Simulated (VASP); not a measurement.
## VO (space group Fm-3m): computed properties

Calculation: r2SCAN meta-GGA, VASP's PBE PAW potentials (set 64) (plane waves; VASP 6.6.1).

```
Property                                                               Value
----------------------------------  ----------------------------------------
space group                                                      Fm-3m (225)
cell                                 a = b = c = 4.372 Å, α = β = γ = 90.00°
volume per atom                                               10.44 Å^3/atom
band gap (over mesh and band path)  none (metal, semimetal or under 0.01 eV)
cell moment                                                          2.95 μB
density                                                           5.32 g/cm³
```

```
CELL_PARAMETERS angstrom
      0.00000     2.18577     2.18577
      2.18577     0.00000     2.18577
      2.18577     2.18577     0.00000
ATOMIC_POSITIONS crystal
  O  0.00000 0.00000 0.00000
  V  0.50000 0.50000 0.50000
```
Starting moments (μB, in the order of the record's atoms O V): 0.1 2.6.

The moments were started parallel, and other spin orders were not tried in this run.

The structure comes from a measured VO entry (Fm-3m) of the Crystallography Open Database, whose conditions weren't checked. It was relaxed first, which changed the volume by +24 %. Symmetry was kept, so distortions that lower it aren't found.
